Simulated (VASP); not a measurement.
Calculation: PBE GGA with D3 dispersion (zero damping), VASP's PBE PAW potentials (set 64) (plane waves; VASP).

The input files of a VASP run:

File POSCAR:
```
Hf
1
    1.5830026804    -2.7418410338     0.0000000000
    1.5830026804     2.7418410338     0.0000000000
    0.0000000000     0.0000000000     5.0094141413
Hf
2
Direct
  0.3333330000   0.6666670000   0.2500000000
  0.6666670000   0.3333330000   0.7500000000
```

KPOINTS:
```
k-points along high-symmetry lines
10
Line-mode
Reciprocal
  0.000000   0.000000   0.000000 ! GAMMA
  0.000000   0.500000   0.000000 ! M

  0.000000   0.500000   0.000000 ! M
 -0.333333   0.666667   0.000000 ! K

 -0.333333   0.666667   0.000000 ! K
  0.000000   0.000000   0.000000 ! GAMMA

  0.000000   0.000000   0.000000 ! GAMMA
  0.000000   0.000000   0.500000 ! A

  0.000000   0.000000   0.500000 ! A
  0.000000   0.500000   0.500000 ! L

  0.000000   0.500000   0.500000 ! L
 -0.333333   0.666667   0.500000 ! H

 -0.333333   0.666667   0.500000 ! H
  0.000000   0.000000   0.500000 ! A

  0.000000   0.500000   0.500000 ! L
  0.000000   0.500000   0.000000 ! M

 -0.333333   0.666667   0.500000 ! H
 -0.333333   0.666667   0.000000 ! K
```

**INCAR**
```
! general
SYSTEM  = Hf
PREC    = Accurate
ENCUT   = 520   ! plane-wave cut-off (eV)
LREAL   = .False.
LASPH   = .True.   ! aspherical one-centre terms
ICHARG  = 11   ! fixed density

! electronic loop
EDIFF   = 1E-7   ! SCF stop (eV)
NELM    = 100   ! most electronic steps
ALGO    = Normal   ! blocked Davidson
LMAXMIX = 6

! smearing
ISMEAR  = 0   ! Gaussian
SIGMA   = 0.05

! functional
GGA     = PE
IVDW    = 11   ! D3, zero damping

! output
LWAVE   = .False.
LCHARG  = .False.
LORBIT  = 11
```

POTCAR, in this order: Hf_pv (PBE.64 set). Program: vasp_std. Read from the step before: CHGCAR.

The run wrote:

### OSZICAR
```
       N       E                     dE             d eps       ncg     rms          rms(c)
DAV:   1     0.499091053623E+02    0.49909E+02   -0.11994E+04  2536   0.136E+03
DAV:   2    -0.175336171528E+02   -0.67443E+02   -0.66038E+02  3078   0.272E+02
DAV:   3    -0.198213737437E+02   -0.22878E+01   -0.21788E+01  3408   0.318E+01
DAV:   4    -0.198497203003E+02   -0.28347E-01   -0.28021E-01  2970   0.412E+00
DAV:   5    -0.198501859430E+02   -0.46564E-03   -0.46555E-03  3398   0.425E-01
DAV:   6    -0.198501957411E+02   -0.97980E-05   -0.97981E-05  3170   0.579E-02
DAV:   7    -0.198501961100E+02   -0.36894E-06   -0.36876E-06  3280   0.813E-03
DAV:   8    -0.198501961259E+02   -0.15903E-07   -0.16499E-07  2770   0.155E-03
   1 F= -.20667147E+02 E0= -.20665576E+02  d E =-.314189E-02
```

**OUTCAR**
```
 val. band max:        5.2325771721   @ k =  -0.3333   0.6667   0.2222

 cond. band min:       5.2559233976   @ k =   0.0000   0.0000   0.5000



 k-point     1 :       0.0000    0.0000    0.0000
  band No.  band energies     occupation
      1     -25.9394      2.00000
      2     -25.1201      2.00000
      3     -25.1201      2.00000
      4     -24.9861      2.00000
      5     -24.9804      2.00000
      6     -24.9804      2.00000
      7      -2.3596      2.00000
      8       1.3213      2.00000
      9       5.8616      0.00000
     10       6.3069      0.00000
     11       6.3069      0.00000
     12       6.5941      0.00000
     13       7.1607      0.00000
     14       7.1607      0.00000

 k-point     2 :       0.0000    0.0556    0.0000
  band No.  band energies     occupation
      1     -25.9306      2.00000
      2     -25.1391      2.00000
      3     -25.1265      2.00000
      4     -25.0006      2.00000
      5     -24.9901      2.00000
      6     -24.9829      2.00000
      7      -2.2624      2.00000
      8       1.4173      2.00000
      9       5.7253      0.00000
     10       6.0118      0.00000
     11       6.3982      0.00000
     12       6.8275      0.00000
     13       7.0540      0.00000
     14       7.2476      0.00000

 k-point     3 :       0.0000    0.1111    0.0000
  band No.  band energies     occupation
      1     -25.9046      2.00000
      2     -25.1939      2.00000
      3     -25.1446      2.00000
      4     -25.0580      2.00000
      5     -25.0022      2.00000
      6     -24.9903      2.00000
      7      -1.9775      2.00000
      8       1.6926      2.00000
      9       5.3565      0.00096
     10       5.5506      0.00000
     11       6.6699      0.00000
     12       6.7453      0.00000
     13       7.1794      0.00000
     14       7.4004      0.00000

 k-point     4 :       0.0000    0.1667    0.0000
  band No.  band energies     occupation
      1     -25.8631      2.00000
...
```

The density is held fixed in this step, so its total energy and stress have no physical meaning. Unless said otherwise, spin-orbit coupling is left out, though it shifts the bands of the heavy elements here.

The crystal is Hf in the hcp structure. It was relaxed first. It is a metal: the number of filled bands changes along the path, and the printed band edges are only the sampled levels just below and above the Fermi level, not the edges of a gap.
